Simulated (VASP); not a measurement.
Input for VASP

INCAR:
```
SYSTEM = Yb
PREC = Accurate
ENCUT = 400
EDIFF = 1E-6
NELM = 60
ALGO = Normal
LREAL = .FALSE.
LASPH = .TRUE.
ISMEAR = 1
SIGMA = 0.1
GGA = PE
LMAXMIX = 6
LWAVE = .FALSE.
LCHARG = .FALSE.
ISIF = 2
IMIX = 1
AMIX = 1.9
BMIX = 0.0001
```

POSCAR:
```
Yb
1
    0.0000000000     2.7948000000     2.7948000000
    2.7948000000     0.0000000000     2.7948000000
    2.7948000000     2.7948000000     0.0000000000
Yb
1
Direct
  0.0000000000   0.0000000000   0.0000000000
```

KPOINTS:
```
Automatic mesh
0
Gamma
9 9 9
0 0 0
```

POTCAR, in this order: Yb_2 (PBE.64 set). Program: vasp_std.

The resulting files:

File standard output:
```
...
DAV:  12    -0.154916795329E+01   -0.60464E-01   -0.69572E-01   600   0.653E+00    0.270E+00
DAV:  13    -0.168842560517E+01   -0.13926E+00   -0.16833E+00   600   0.994E+00    0.237E+00
DAV:  14    -0.205650635851E+01   -0.36808E+00   -0.42168E+00   600   0.164E+01    0.294E+00
DAV:  15    -0.285112289038E+01   -0.79462E+00   -0.10071E+01   600   0.241E+01    0.504E+00
DAV:  16    -0.517611521467E+01   -0.23250E+01   -0.26019E+01   608   0.424E+01    0.885E+00
DAV:  17    -0.100990379761E+02   -0.49229E+01   -0.64036E+01   616   0.582E+01    0.145E+01
DAV:  18    -0.278189563368E+02   -0.17720E+02   -0.19367E+02   632   0.124E+02    0.250E+01
DAV:  19    -0.864719733866E+02   -0.58653E+02   -0.66803E+02   616   0.157E+02    0.435E+01
DAV:  20    -0.449212645998E+03   -0.36274E+03   -0.38718E+03  1104   0.653E+02    0.113E+02
DAV:  21    -0.148283314967E+04   -0.10336E+04   -0.10953E+04   568   0.514E+02    0.205E+02
DAV:  22    -0.300690658420E+04   -0.15241E+04   -0.18389E+04   720   0.368E+02    0.278E+02
DAV:  23    -0.463424938762E+04   -0.16273E+04   -0.20629E+04   840   0.827E+02    0.373E+02
DAV:  24    -0.654894551408E+04   -0.19147E+04   -0.28355E+04   888   0.389E+02    0.466E+02
DAV:  25    -0.824130063668E+04   -0.16924E+04   -0.27768E+04   856   0.959E+02    0.563E+02
DAV:  26    -0.103701652606E+05   -0.21289E+04   -0.36666E+04   904   0.470E+02    0.662E+02
DAV:  27    -0.121762789053E+05   -0.18061E+04   -0.36392E+04   864   0.124E+03    0.754E+02
DAV:  28    -0.143027843734E+05   -0.21265E+04   -0.44537E+04   984   0.544E+02    0.844E+02
DAV:  29    -0.160182116479E+05   -0.17154E+04   -0.42944E+04   856   0.147E+03    0.926E+02
DAV:  30    -0.180262019619E+05   -0.20080E+04   -0.50363E+04   968   0.638E+02    0.995E+02
DAV:  31    -0.195487438287E+05   -0.15225E+04   -0.48243E+04   880   0.160E+03    0.106E+03
DAV:  32    -0.215560995711E+05   -0.20074E+04   -0.56345E+04  1024   0.727E+02    0.111E+03
DAV:  33    -0.230072828191E+05   -0.14512E+04   -0.54383E+04   872   0.182E+03    0.117E+03
DAV:  34    -0.248193178377E+05   -0.18120E+04   -0.61215E+04  1064   0.825E+02    0.121E+03
DAV:  35    -0.260614146790E+05   -0.12421E+04   -0.58574E+04   896   0.195E+03    0.126E+03
DAV:  36    -0.277849184998E+05   -0.17235E+04   -0.65663E+04  1056   0.907E+02    0.130E+03
DAV:  37    -0.288718593803E+05   -0.10869E+04   -0.62835E+04   856   0.219E+03    0.134E+03
DAV:  38    -0.303002918199E+05   -0.14284E+04   -0.68357E+04  1072   0.971E+02    0.138E+03
DAV:  39    -0.311171097720E+05   -0.81682E+03   -0.65002E+04   856   0.224E+03    0.141E+03
DAV:  40    -0.325221899345E+05   -0.14051E+04   -0.72135E+04  1104   0.105E+03    0.145E+03
DAV:  41    -0.333422953461E+05   -0.82011E+03   -0.69276E+04   904   0.248E+03    0.149E+03
DAV:  42    -0.346983138632E+05   -0.13560E+04   -0.74701E+04  1104   0.109E+03    0.152E+03
DAV:  43    -0.353117101905E+05   -0.61340E+03   -0.71479E+04   848   0.249E+03    0.155E+03
DAV:  44    -0.363895642929E+05   -0.10779E+04   -0.76395E+04  1096   0.119E+03    0.157E+03
DAV:  45    -0.368084817709E+05   -0.41892E+03   -0.72823E+04   864   0.258E+03    0.159E+03
DAV:  46    -0.376809029121E+05   -0.87242E+03   -0.77240E+04  1104   0.122E+03    0.161E+03
DAV:  47    -0.379187947340E+05   -0.23789E+03   -0.73521E+04   864   0.265E+03    0.163E+03
DAV:  48    -0.389020988668E+05   -0.98330E+03   -0.80562E+04  1112   0.127E+03    0.164E+03
DAV:  49    -0.391518479079E+05   -0.24975E+03   -0.75990E+04   856   0.270E+03    0.166E+03
DAV:  50    -0.398575815767E+05   -0.70573E+03   -0.80426E+04  1104   0.130E+03    0.168E+03
DAV:  51    -0.398558615443E+05    0.17200E+01   -0.75270E+04   856   0.270E+03    0.169E+03
DAV:  52    -0.405772320639E+05   -0.72137E+03   -0.81551E+04  1112   0.132E+03    0.170E+03
DAV:  53    -0.406386173934E+05   -0.61385E+02   -0.77264E+04   864   0.279E+03    0.172E+03
DAV:  54    -0.413136339835E+05   -0.67502E+03   -0.82384E+04  1096   0.135E+03    0.172E+03

 -----------------------------------------------------------------------------
|                                                                             |
|     EEEEEEE  RRRRRR   RRRRRR   OOOOOOO  RRRRRR      ###     ###     ###     |
|     E        R     R  R     R  O     O  R     R     ###     ###     ###     |
|     E        R     R  R     R  O     O  R     R     ###     ###     ###     |
|     EEEEE    RRRRRR   RRRRRR   O     O  RRRRRR       #       #       #      |
|     E        R   R    R   R    O     O  R   R                               |
|     E        R    R   R    R   O     O  R    R      ###     ###     ###     |
|     EEEEEEE  R     R  R     R  OOOOOOO  R     R     ###     ###     ###     |
|                                                                             |
|     ERROR FEXCP: supplied Exchange-correletion table                        |
|      is too small, maximal index : 3855                                     |
|                                                                             |
|       ---->  I REFUSE TO CONTINUE WITH THIS SICK JOB ... BYE!!! <----       |
|                                                                             |
 -----------------------------------------------------------------------------
```

From input and log, find the fault in this run and mend it.

The cause: simple mixing (IMIX = 1) with AMIX above 1 overshoots. VASP stops with an error: ERROR FEXCP: supplied Exchange-correletion table is too small, maximal index : 3855 ----> I REFUSE TO CONTINUE WITH THIS SICK JOB ... BYE!!! <---- To mend it, remove IMIX, remove AMIX, remove BMIX.

The mended run (PBE GGA, plane waves, VASP's PBE PAW potentials (set 64)) converges, and its OSZICAR ends with
```
   1 F= -.14490871E+01 E0= -.14494314E+01  d E =0.103290E-02
```

The compound is Yb in the fcc structure. The cell was not relaxed at this level. The 4f electrons are frozen in the core of the potential for divalent Yb, so the filled 4f levels are missing from the bands.
